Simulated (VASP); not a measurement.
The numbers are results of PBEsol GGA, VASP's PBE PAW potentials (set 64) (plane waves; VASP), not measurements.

VASP input:

### KPOINTS
```
Automatic mesh
0
Gamma
10 10 9
0 0 0
```

INCAR:
```
ALGO  =  Normal
EDIFF  =  1E-7
ENCUT  =  400
GGA  =  PS
ISIF  =  2
ISMEAR  =  -5
LASPH  =  .TRUE.
LCHARG  =  .TRUE.
LEFG  =  .TRUE.
LMAXMIX  =  4
LORBIT  =  11
LREAL  =  .FALSE.
LWAVE  =  .FALSE.
NEDOS  =  601
NELM  =  100
PREC  =  Accurate
SYSTEM  =  Cu2Te
```

### POSCAR
```
Cu2Te
1
    3.9432811510     0.0000000000    -0.0000000000
   -1.9716405755     3.4149816882     0.0000000000
   -0.0000000000     0.0000000000     3.7844121594
Te Cu
1 2
Direct
  0.0000000000   0.0000000000   0.0000000000
  0.3333330000   0.6666670000   0.3801358864
  0.6666670000   0.3333330000   0.6198641136
```

POTCAR, in this order: Te Cu (PBE.64 set). Program: vasp_std.

The resulting files:

OSZICAR:
```
       N       E                     dE             d eps       ncg     rms          rms(c)
DAV:   1     0.162758438914E+03    0.16276E+03   -0.10491E+04  3688   0.170E+03
DAV:   2    -0.515162945304E+01   -0.16791E+03   -0.16340E+03  3678   0.320E+02
DAV:   3    -0.129422657059E+02   -0.77906E+01   -0.75646E+01  4876   0.951E+01
DAV:   4    -0.131453942073E+02   -0.20313E+00   -0.20219E+00  5104   0.131E+01
DAV:   5    -0.131495006878E+02   -0.41065E-02   -0.41062E-02  5034   0.172E+00    0.152E+01
DAV:   6    -0.132164285543E+02   -0.66928E-01   -0.34457E+01  3998   0.144E+02    0.106E+01
DAV:   7    -0.114526211352E+02    0.17638E+01   -0.76049E+00  4226   0.781E+01    0.306E+00
DAV:   8    -0.114763110810E+02   -0.23690E-01   -0.68207E-01  5620   0.136E+01    0.158E+00
DAV:   9    -0.114555466386E+02    0.20764E-01   -0.86896E-02  5454   0.681E+00    0.993E-01
DAV:  10    -0.114569964445E+02   -0.14498E-02   -0.32135E-03  5536   0.124E+00    0.668E-01
DAV:  11    -0.114550447021E+02    0.19517E-02   -0.11986E-02  5024   0.293E+00    0.783E-02
DAV:  12    -0.114551305502E+02   -0.85848E-04   -0.99061E-04  5604   0.427E-01    0.135E-01
DAV:  13    -0.114551320632E+02   -0.15130E-05   -0.72713E-06  4158   0.231E-02    0.140E-01
DAV:  14    -0.114550942971E+02    0.37766E-04   -0.52057E-06  5592   0.411E-02    0.675E-02
DAV:  15    -0.114550602089E+02    0.34088E-04   -0.95985E-06  5732   0.643E-02    0.172E-02
DAV:  16    -0.114550583528E+02    0.18562E-05   -0.12079E-06  5598   0.969E-03    0.121E-02
DAV:  17    -0.114550570483E+02    0.13045E-05   -0.14385E-08  1960   0.230E-03    0.105E-02
DAV:  18    -0.114550552159E+02    0.18324E-05   -0.45118E-08  1926   0.502E-03    0.617E-03
DAV:  19    -0.114550549279E+02    0.28797E-06   -0.47568E-08  1916   0.201E-03    0.336E-03
DAV:  20    -0.114550556104E+02   -0.68247E-06   -0.12344E-08  1908   0.201E-03    0.265E-03
DAV:  21    -0.114550560063E+02   -0.39590E-06   -0.49646E-09  1902   0.176E-03    0.130E-03
DAV:  22    -0.114550564821E+02   -0.47579E-06   -0.12045E-08  1902   0.249E-03    0.252E-04
DAV:  23    -0.114550566793E+02   -0.19715E-06   -0.34453E-09  1900   0.111E-03    0.676E-05
DAV:  24    -0.114550567118E+02   -0.32592E-07   -0.19104E-09  1890   0.593E-04
   1 F= -.11455057E+02 E0= -.11455057E+02  d E =0.000000E+00
```

### OUTCAR
```
------------------------ aborting loop because EDIFF is reached ----------------------------------------
  FORCE on cell =-STRESS in cart. coord.  units (eV):
  Direction    XX          YY          ZZ          XY          YZ          ZX
  --------------------------------------------------------------------------------------
  Total        0.0424035      0.0424035      0.2300321      0.0000000     -0.0000000     -0.0000000
  in kB        1.3331163      1.3331163      7.2319332      0.0000000     -0.0000000     -0.0000000
  external PRESSURE =       3.2993886 kB  Pullay stress =       0.0000000 kB
  volume of cell :       50.96
      direct lattice vectors                 reciprocal lattice vectors
     3.943281151  0.000000000  0.000000000     0.253595917  0.146413669  0.000000000
    -1.971640575  3.414981688  0.000000000     0.000000000  0.292827339  0.000000000
     0.000000000  0.000000000  3.784412159     0.000000000  0.000000000  0.264241831
 POSITION                                       TOTAL-FORCE (eV/Angst)
 -----------------------------------------------------------------------------------
      0.00000      0.00000      0.00000        -0.000000      0.000000     -0.000000
     -0.00000      2.27666      1.43859        -0.000000      0.000000     -0.019900
      1.97164      1.13833      2.34582         0.000000     -0.000000      0.019900
 -----------------------------------------------------------------------------------
    total drift:                                0.000000      0.000000      0.000000
  FREE ENERGIE OF THE ION-ELECTRON SYSTEM (eV)
  ---------------------------------------------------
  free  energy   TOTEN  =       -11.4550567118 eV

  energy  without entropy=      -11.4550567118  energy(sigma->0) =      -11.45505671

 total charge

# of ion       s       p       d       tot
------------------------------------------
    1        1.388   1.885   0.078   3.351
    2        0.438   0.308   9.222   9.969
    3        0.438   0.308   9.222   9.969
--------------------------------------------------
tot          2.264   2.502  18.522  23.288

 Electric field gradients after diagonalization (V/A^2)
 (convention: |V_zz| > |V_xx| > |V_yy|)
----------------------------------------------------------------------
 ion       V_xx      V_yy      V_zz     asymmetry (V_yy - V_xx)/ V_zz
----------------------------------------------------------------------
   1      -9.611    -9.611    19.222       0.000
   2      -4.538    -4.532     9.070       0.001
   3      -4.538    -4.532     9.070       0.001
```
(Selected blocks of OUTCAR.)

The relaxed cell has no weakly bound layers left: Cu–Cu contacts of 2.45 Å join the former layers. For a metal the tetrahedron method with Blöchl corrections gives inexact stress and forces.

The structure was generated: Cu2Te was put into the CdI2 type (P-3m1), which need not be its known phase. It was relaxed first, which changed the volume by -32 %.
